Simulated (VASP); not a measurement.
# TiAs (Pm-3m) in VASP: further runs

TiAs is run at these levels: PBE; tasks: single point.

Program: VASP 6.6.1. These are calculated values, not measurements. Logs are shortened: lines on timing, memory, paths and dates and some standing lists are left out, and cuts for length are marked.

## Step 1: The cell of the first run

The structure is cubic, space group Pm-3m (No. 221). Conventional cell: a = 3.151 Å, b = 3.151 Å, c = 3.151 Å, α = 90.00°, β = 90.00°, γ = 90.00°. Ti (site symmetry m-3m) has 8 As at 2.73 Å and 6 Ti at 3.15 Å within 3.6 Å. As (site symmetry m-3m) has 8 Ti at 2.73 Å and 6 As at 3.15 Å within 3.6 Å.

## Step 2: Single point, PBE

Input file INCAR:

```
SYSTEM = TiAs
PREC     = Accurate       ! precision mode
ENCUT    = 500            ! plane-wave cutoff, eV
EDIFF    = 1E-6           ! SCF threshold, eV
ISMEAR   = -1             ! smearing method
SIGMA    = 0.05           ! smearing width, eV
LREAL    = .False.        ! projectors in reciprocal space
LASPH    = .True.         ! aspherical terms in the spheres
NELM     = 120            ! most SCF steps
ALGO     = Normal         ! electronic algorithm
ISIF     = 2              ! what is computed and relaxed
LWAVE    = .False.        ! write WAVECAR
LCHARG   = .True.         ! write CHGCAR
GGA      = PE             ! functional
LELF     = .True.         ! ELF
LVHAR    = .True.       
NBANDS   = 16             ! bands
GGA_COMPAT= .False.
```

Input file KPOINTS:

```
Automatic mesh
0
Gamma
  8 8 8
  0 0 0
```

Input file POSCAR:

```
TiAs
1.0
    3.1514343019      0.0000000000      0.0000000000
    0.0000000000      3.1514343019      0.0000000000
    0.0000000000      0.0000000000      3.1514343019
Ti As
1 1
Direct
    0.5000000000      0.5000000000      0.5000000000
    0.0000000000      0.0000000000      0.0000000000
```

Potentials or basis: VASP PAW PBE potentials, release 64 (Ti_sv, As).

Run with:

```sh
$ cat potpaw_PBE.64/Ti_sv/POTCAR potpaw_PBE.64/As/POTCAR > POTCAR
$ mpirun -np 1 vasp_std > vasp.out
```

OUTCAR:

```text
SYSTEM = TiAs
   PREC = Accurate
   ENCUT = 500
   EDIFF = 1E-6
   ISMEAR = -1
   LREAL = .False.
   LASPH = .True.
   NELM = 120
   ISIF = 2
   GGA = PE

 ion  position               nearest neighbor table
   1  0.500  0.500  0.500-   2 2.73   2 2.73   2 2.73   2 2.73   2 2.73   2 2.73   2 2.73   2 2.73

   2  0.000  0.000  0.000-   1 2.73   1 2.73   1 2.73   1 2.73   1 2.73   1 2.73   1 2.73   1 2.73

  LATTYP: Found a simple cubic cell.
 ALAT       =     3.1514343019

  Lattice vectors:

 A1 = (   3.1514343019,   0.0000000000,   0.0000000000)
 A2 = (   0.0000000000,   3.1514343019,   0.0000000000)
 A3 = (   0.0000000000,   0.0000000000,   3.1514343019)

Analysis of symmetry for initial positions (statically):
=====================================================================
 Subroutine PRICEL returns:
 Original cell was already a primitive cell.

 Routine SETGRP: Setting up the symmetry group for a
 simple cubic supercell.

 Subroutine GETGRP returns: Found 48 space group operations
 (whereof 48 operations were pure point group operations)
 out of a pool of 48 trial point group operations.

The static configuration has the point symmetry O_h .

Analysis of symmetry for dynamics (positions and initial velocities):
=====================================================================
 Subroutine PRICEL returns:
 Original cell was already a primitive cell.

 Routine SETGRP: Setting up the symmetry group for a
 simple cubic supercell.

 Subroutine GETGRP returns: Found 48 space group operations
 (whereof 48 operations were pure point group operations)
 out of a pool of 48 trial point group operations.

The dynamic configuration has the point symmetry O_h .

 Subroutine INISYM returns: Found 48 space group operations
 (whereof 48 operations are pure point group operations),
 and found     1 'primitive' translations

----------------------------------------------------------------------------------------

                                     Primitive cell

  volume of cell :      31.2986

  direct lattice vectors                    reciprocal lattice vectors
     3.151434302  0.000000000  0.000000000     0.317315833  0.000000000  0.000000000
     0.000000000  3.151434302  0.000000000     0.000000000  0.317315833  0.000000000
     0.000000000  0.000000000  3.151434302     0.000000000  0.000000000  0.317315833

  length of vectors
     3.151434302  3.151434302  3.151434302     0.317315833  0.317315833  0.317315833

  position of ions in fractional coordinates (direct lattice)
     0.500000000  0.500000000  0.500000000
     0.000000000  0.000000000  0.000000000

  ion indices of the primitive-cell ions
   primitive index   ion index
                 1           1
                 2           2

----------------------------------------------------------------------------------------

 KPOINTS: Automatic mesh

Automatic generation of k-mesh.
 Grid dimensions read from file:
 generate k-points for:    8    8    8

 Generating k-lattice:

  Cartesian coordinates                     Fractional coordinates (reciprocal lattice)
     0.039664479  0.000000000  0.000000000     0.125000000  0.000000000  0.000000000
     0.000000000  0.039664479  0.000000000     0.000000000  0.125000000  0.000000000
     0.000000000  0.000000000  0.039664479     0.000000000  0.000000000  0.125000000

  Length of vectors
     0.039664479  0.039664479  0.039664479

  Shift w.r.t. Gamma in fractional coordinates (k-lattice)
     0.000000000  0.000000000  0.000000000

 Subroutine IBZKPT returns following result:
 ===========================================

 Found     35 irreducible k-points:

 Following reciprocal coordinates:
            Coordinates               Weight
  0.000000  0.000000  0.000000      1.000000
  0.125000  0.000000  0.000000      6.000000
  0.250000  0.000000  0.000000      6.000000
  0.375000  0.000000  0.000000      6.000000
  0.500000  0.000000  0.000000      3.000000
  0.125000  0.125000  0.000000     12.000000
[... 16 lines left out ...]
  0.375000  0.375000  0.125000     24.000000
  0.500000  0.375000  0.125000     24.000000
 [... further k-points ...]
   k-points           NKPTS =     35   k-points in BZ     NKDIM =     35   number of bands    NBANDS=     16
   number of dos      NEDOS =    301   number of ions     NIONS =      2
   total plane-waves  NPLWV =  13824
   dimension x,y,z NGX =    24 NGY =   24 NGZ =   24
   dimension x,y,z NGXF=    48 NGYF=   48 NGZF=   48
   ions per type =               1   1
   NGX,Y,Z   is equivalent  to a cutoff of  12.66, 12.66, 12.66 a.u.
   NGXF,Y,Z  is equivalent  to a cutoff of  25.32, 25.32, 25.32 a.u.
 SYSTEM =  TiAs
   PREC   = accura    normal or accurate (medium, high low for compatibility)
   ISTART =      0    job   : 0-new  1-cont  2-samecut
   ICHARG =      2    charge: 1-file 2-atom 10-const
   ISPIN  =      1    spin polarized calculation?
   LNONCOLLINEAR =      F non collinear calculations
   LSORBIT =      F    spin-orbit coupling
   LASPH  =      T    aspherical Exc in radial PAW
   ENCUT  =  500.0 eV  36.75 Ry    6.06 a.u.   5.75  5.75  5.75*2*pi/ulx,y,z
   NELM   =    120;   NELMIN=  2; NELMDL= -5     # of ELM steps
   EDIFF  = 0.1E-05   stopping-criterion for ELM
   LREAL  =      F    real-space projection
   EDIFFG = 0.1E-04   stopping-criterion for IOM
   NSW    =      0    number of steps for IOM
   IBRION =     -1    ionic relax: 0-MD 1-quasi-New 2-CG
   NFREE  =      0    steps in history (QN), initial steepest desc. (CG)
   ISIF   =      2    stress and relaxation
   ISYM   =      2    0-nonsym 1-usesym 2-fastsym
   POTIM  = 0.5000    time-step for ionic-motion
   TEBEG  =    0.0;   TEEND  =   0.0 temperature during run
   PSTRESS=    0.0 pullay stress
   NELECT =      17.0000    total number of electrons
   NUPDOWN=      -1.0000    fix difference up-down
   EMIN   =  10.00;   EMAX   =-10.00  energy-range for DOS
   EFERMI =   0.00;   METHOD = LEGACY
   ISMEAR =    -1;   SIGMA  =   0.05  broadening in eV -4-tet -1-fermi 0-gaus
   EFERMI_NEDOS =   21; number of points for ismear=-14 and -15
   IALGO  =     38    algorithm
   IMIX   =      4    mixing-type and parameters
     AMIX     =   0.40;   BMIX     =  1.00
     AMIX_MAG =   1.60;   BMIX_MAG =  1.00
  volume/ion in A,a.u.               =      15.65       105.61
  Fermi-wavevector in a.u.,A,eV,Ry     =   1.335722  2.524149 24.274894  1.784154
  Thomas-Fermi vector in A             =   2.464405
   LORBIT       =      0    0 simple, 1 ext, 2 COOP (PROOUT), +10 PAW based schemes
   GGA     = PE    functional components
   LHFCALC =     F    Hartree Fock is set to
   AEXX    =    0.0000 exact exchange contribution
   IVDW    =     0    specifies the selected vdW correction
   LEPSILON=     F    determine dielectric tensor
   LRPA    =     F    only Hartree local field effects (RPA)
 non-spin polarized calculation
  energy-cutoff  :      500.00
  volume of cell :       31.30
 maximum number of plane-waves:       840
 NGX is ok and might be reduce to    24
   NGX = 11   NGY = 11   NGZ = 11

 number of electron      16.9999992 magnetization

 Free energy of the ion-electron system (eV)
  ---------------------------------------------------
  ext. energy  EPLUGINS =         0.00000000
  ---------------------------------------------------
  free energy    TOTEN  =       -13.63612213 eV

  energy without entropy =      -13.61846182  energy(sigma->0) =      -13.62729198

 E-fermi :   9.0167     XC(G=0): -11.8014

 val. band max:        8.9370358012   @ k =   0.3750   0.2500   0.1250
 cond. band min:       9.0387025093   @ k =   0.5000   0.5000   0.2500
 fundamental gap:      0.1016667081
 Fermi energy:         9.0167104847

 k-point     1 :       0.0000    0.0000    0.0000
  band No.  band energies     occupation
      1     -47.7731      2.00000
      2     -23.9776      2.00000
      3     -23.9776      2.00000
      4     -23.9776      2.00000
      5      -4.5539      2.00000
      6       7.6572      2.00000
[... 8 lines left out ...]
     15      18.3693      0.00000
     16      18.3693      0.00000

 k-point     2 :       0.1250    0.0000    0.0000
  band No.  band energies     occupation
      1     -47.7706      2.00000
      2     -24.0067      2.00000
      3     -23.9747      2.00000
      4     -23.9747      2.00000
      5      -4.3407      2.00000
      6       6.8037      2.00000
[... 8 lines left out ...]
     15      18.0358      0.00000
     16      19.2131      0.00000

 k-point     3 :       0.2500    0.0000    0.0000
  band No.  band energies     occupation
      1     -47.7646      2.00000
      2     -24.0763      2.00000
      3     -23.9679      2.00000
      4     -23.9679      2.00000
      5      -3.7422      2.00000
      6       4.8286      2.00000
[... 8 lines left out ...]
     15      17.2224      0.00000
     16      21.7226      0.00000

 k-point     4 :       0.3750    0.0000    0.0000
  band No.  band energies     occupation
      1     -47.7586      2.00000
      2     -24.1451      2.00000
      3     -23.9610      2.00000
      4     -23.9610      2.00000
      5      -2.9337      2.00000
      6       2.9694      2.00000
[... 8 lines left out ...]
     15      16.6503      0.00000
     16      19.9197      0.00000

 k-point     5 :       0.5000    0.0000    0.0000
  band No.  band energies     occupation
      1     -47.7561      2.00000
      2     -24.1733      2.00000
      3     -23.9581      2.00000
      4     -23.9581      2.00000
      5      -2.4661      2.00000
      6       2.1303      2.00000
[... 8 lines left out ...]
     15      16.5927      0.00000
     16      18.8877      0.00000

 k-point     6 :       0.1250    0.1250    0.0000
  band No.  band energies     occupation
      1     -47.7681      2.00000
      2     -24.0056      2.00000
      3     -24.0015      2.00000
      4     -23.9720      2.00000
      5      -4.1350      2.00000
      6       6.8293      2.00000
[... 8 lines left out ...]
     15      18.5991      0.00000
     16      19.3050      0.00000
[... 267 lines left out ...]
 k-point    21 :       0.3750    0.2500    0.1250
  band No.  band energies     occupation
      1     -47.7480      2.00000
      2     -24.1254      2.00000
      3     -24.0503      2.00000
      4     -23.9791      2.00000
      5      -2.2429      2.00000
      6       3.9053      2.00000
[... 8 lines left out ...]
     15      18.7450      0.00000
     16      19.3480      0.00000

 k-point    22 :       0.5000    0.2500    0.1250
  band No.  band energies     occupation
      1     -47.7455      2.00000
      2     -24.1523      2.00000
      3     -24.0466      2.00000
      4     -23.9762      2.00000
      5      -1.8974      2.00000
      6       3.2214      2.00000
[... 8 lines left out ...]
     15      18.5510      0.00000
     16      18.6922      0.00000

 k-point    23 :       0.3750    0.3750    0.1250
  band No.  band energies     occupation
      1     -47.7421      2.00000
      2     -24.1164      2.00000
      3     -24.1125      2.00000
      4     -23.9727      2.00000
      5      -1.7441      2.00000
      6       4.4170      2.00000
[... 8 lines left out ...]
     15      18.6641      0.00000
     16      19.8059      0.00000

 k-point    24 :       0.5000    0.3750    0.1250
  band No.  band energies     occupation
      1     -47.7397      2.00000
      2     -24.1408      2.00000
      3     -24.1100      2.00000
      4     -23.9701      2.00000
      5      -1.4895      2.00000
      6       4.0223      2.00000
[... 8 lines left out ...]
     15      19.0057      0.00000
     16      19.1060      0.00000

 [... further k-points ...]

------------------------ aborting loop because EDIFF is reached ----------------------------------------

  FORCE on cell =-STRESS in cart. coord.  units (eV):
  Direction    XX          YY          ZZ          XY          YZ          ZX
  --------------------------------------------------------------------------------------
  -------------------------------------------------------------------------------------
  Total        1.0378053      1.0378053      1.0378053     -0.0000000     -0.0000000      0.0000000
  in kB       53.1253366     53.1253366     53.1253366     -0.0000000     -0.0000000      0.0000000
  external PRESSURE =      53.1253366 kB  Pullay stress =       0.0000000 kB

 VOLUME and BASIS-vectors are now :
 -----------------------------------------------------------------------------
  energy-cutoff  :      500.00
  volume of cell :       31.30
      direct lattice vectors                 reciprocal lattice vectors
     3.151434302  0.000000000  0.000000000     0.317315833  0.000000000  0.000000000
     0.000000000  3.151434302  0.000000000     0.000000000  0.317315833  0.000000000
     0.000000000  0.000000000  3.151434302     0.000000000  0.000000000  0.317315833

 POSITION                                       TOTAL-FORCE (eV/Angst)
 -----------------------------------------------------------------------------------
      1.57572      1.57572      1.57572         0.000000      0.000000      0.000000
      0.00000      0.00000      0.00000         0.000000      0.000000      0.000000
 -----------------------------------------------------------------------------------
    total drift:                                0.000000      0.000000     -0.000000

  FREE ENERGIE OF THE ION-ELECTRON SYSTEM (eV)
  ---------------------------------------------------
  free  energy   TOTEN  =       -13.6361221316 eV

  energy  without entropy=      -13.6184618213  energy(sigma->0) =      -13.62729198
```

Run time: 8.7 s. Hardware: 1 thread of Intel Xeon 6975P-C, shared host; peak memory 0.15 GiB.

What came out:

| Quantity | Value |
| --- | --- |
| Free energy | -13.6361 eV |
| Pressure | 5.3 GPa |

## Step 3: Single point, PBE

This run uses another cell than the first one, of 15.98 Å³/atom, 1.021 times its volume.

Input file INCAR:

```
PREC = Accurate ; ENCUT = 500
EDIFF = 1E-6 ; ISMEAR = -1
SIGMA = 0.05 ; LREAL = F
LASPH = T ; NELM = 120
ALGO = Normal ; ISIF = 2
LWAVE = F ; LCHARG = F
GGA = PE ; NBANDS = 16
GGA_COMPAT = F
```

Input file KPOINTS:

```
Automatic mesh
0
Gamma
  8 8 8
```

Input file POSCAR:

```
TiAs
1.0
    3.1731690184      0.0000000000      0.0000000000
    0.0000000000      3.1731690184      0.0000000000
    0.0000000000      0.0000000000      3.1731690184
Ti As
1 1
Direct
    0.5000000000      0.5000000000      0.5000000000
    0.0000000000      0.0000000000      0.0000000000
```

Potentials or basis: VASP PAW PBE potentials, release 64 (Ti_sv, As).

Run with:

```sh
$ cat potpaw_PBE.64/Ti_sv/POTCAR potpaw_PBE.64/As/POTCAR > POTCAR
$ mpirun -np 1 vasp_std > vasp.out
```

Run time: 10 s. Hardware: 1 thread of Intel Xeon 6975P-C, shared host; peak memory 0.15 GiB.

Results (log left out):

```
Free energy : -13.6522 eV
Pressure    : 2.5 GPa
```

Levels at points of the mesh, in eV from the Fermi level:
```tsv
k point	band 6	band 7	band 8	band 9	band 10	band 11
(0.00, 0.00, 0.00)	-1.31	-1.31	0.78	0.78	0.78	1.89
(0.50, 0.00, 0.00)	-6.77	-1.01	-1.01	-0.51	2.05	2.79
(0.50, 0.50, 0.00)	-4.40	-4.40	-1.31	0.83	0.83	2.25
(0.50, 0.50, 0.50)	-4.89	-4.89	-4.89	2.86	2.86	3.22
```

## Step 4: Single point, PBE

This run uses another cell than the first one, of 17.28 Å³/atom, 1.104 times its volume.

Input file INCAR:

```
PREC = Accurate
ENCUT = 500
EDIFF = 1E-6
ISMEAR = -1
SIGMA = 0.05
LREAL = False
LASPH = True
NELM = 120
ALGO = Normal
ISIF = 2
LWAVE = False
LCHARG = False
GGA = PE
NBANDS = 16
GGA_COMPAT = False
```

KPOINTS is that of step 3.

Input file POSCAR:

```
TiAs
1.0
    3.2572653186      0.0000000000      0.0000000000
    0.0000000000      3.2572653186      0.0000000000
    0.0000000000      0.0000000000      3.2572653186
Ti As
1 1
Direct
    0.5000000000      0.5000000000      0.5000000000
    0.0000000000      0.0000000000      0.0000000000
```

Run with:

```sh
$ cat potpaw_PBE.64/Ti_sv/POTCAR potpaw_PBE.64/As/POTCAR > POTCAR
$ mpirun -np 1 vasp_std > vasp.out
```

It took 9.1 s on 1 thread of Intel Xeon 6975P-C, shared host; peak memory 0.15 GiB.

Results (log left out):

| Quantity | Value |
| --- | --- |
| Free energy | -13.6194 eV |
| Pressure | -6.1 GPa |

Levels at points of the mesh, in eV from the Fermi level:
| k point | band 5 | band 6 | band 7 | band 8 | band 9 | band 10 | band 11 | band 12 |
| --- | --- | --- | --- | --- | --- | --- | --- | --- |
| (0.00, 0.00, 0.00) | -12.93 | -1.12 | -1.12 | 0.66 | 0.66 | 0.66 | 1.70 | 1.70 |
| (0.50, 0.00, 0.00) | -11.14 | -6.35 | -0.93 | -0.93 | -0.42 | 1.84 | 2.48 | 5.10 |
| (0.50, 0.50, 0.00) | -10.21 | -4.14 | -4.14 | -1.19 | 0.77 | 0.77 | 1.88 | 2.49 |
| (0.50, 0.50, 0.50) | -8.39 | -4.48 | -4.48 | -4.48 | 2.55 | 2.55 | 3.06 | 3.06 |

## Step 5: The runs side by side

| cell | gap on the mesh (eV) | pressure (GPa) |
| --- | --- | --- |
| a = 3.151 Å, 2 atoms | none | 5.3 |
| a = 3.173 Å, 2 atoms | none | 2.5 |
| a = 3.257 Å, 2 atoms | none | -6.1 |

Alike in all rows: task single point; level PBE; potentials or basis VASP PAW PBE potentials, release 64 (Ti_sv, As); no spin polarisation; k mesh 8 × 8 × 8; cutoff (eV) 500; smearing fermi-dirac 0.05 eV.

Absolute energies hang on the potentials; compare differences alone.
